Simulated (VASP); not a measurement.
OSZICAR of a VASP run on GaS (atoms displaced from the space group 194 structure):

File OSZICAR:
```
       N       E                     dE             d eps       ncg     rms          rms(c)
DAV:   1     0.617696596219E+03    0.61770E+03   -0.26270E+04 13802   0.178E+03
DAV:   2     0.653446676103E+02   -0.55235E+03   -0.53778E+03 14894   0.474E+02
DAV:   3    -0.275868210105E+02   -0.92931E+02   -0.89880E+02 15585   0.155E+02
DAV:   4    -0.339377200741E+02   -0.63509E+01   -0.63063E+01 17155   0.425E+01
DAV:   5    -0.341425546490E+02   -0.20483E+00   -0.20447E+00 18369   0.709E+00    0.136E+01
DAV:   6    -0.332052202933E+02    0.93733E+00   -0.19693E+00 19041   0.193E+01    0.896E+00
DAV:   7    -0.331695136284E+02    0.35707E-01   -0.15363E+00 15389   0.638E+00    0.135E+00
DAV:   8    -0.331525304177E+02    0.16983E-01   -0.29953E-01 17671   0.647E+00    0.148E+00
DAV:   9    -0.331558452012E+02   -0.33148E-02   -0.32172E-02 15433   0.189E+00    0.274E-01
DAV:  10    -0.331547696461E+02    0.10756E-02   -0.63006E-03 18610   0.143E+00    0.310E-01
DAV:  11    -0.331550280077E+02   -0.25836E-03   -0.26325E-03 14965   0.629E-01    0.127E-01
DAV:  12    -0.331551553649E+02   -0.12736E-03   -0.59015E-04 17158   0.249E-01    0.296E-02
DAV:  13    -0.331551552829E+02    0.81927E-07   -0.97102E-05 17807   0.243E-01    0.129E-02
DAV:  14    -0.331551698958E+02   -0.14613E-04   -0.47978E-05 18176   0.630E-02    0.129E-02
DAV:  15    -0.331551708791E+02   -0.98328E-06   -0.65293E-06 15559   0.344E-02
   1 F= -.33155171E+02 E0= -.33155171E+02  d E =-.482832E-11
```

Task: Which electronic solver shows in the log?

Result: It is blocked Davidson (ALGO = Normal, or the opening steps of other solvers). The INCAR had ALGO = Normal.

Task: Can the final energy be trusted as converged?

Result: The run converged. It stopped with EDIFF = 1E-6, NELM = 100 (PBE GGA, plane waves, VASP's PBE PAW potentials (set 64)).

The structure comes from a computed database's GaS entry; how it stands against other phases isn't given here. The cell was not relaxed at this level, atoms are displaced from their ideal sites.
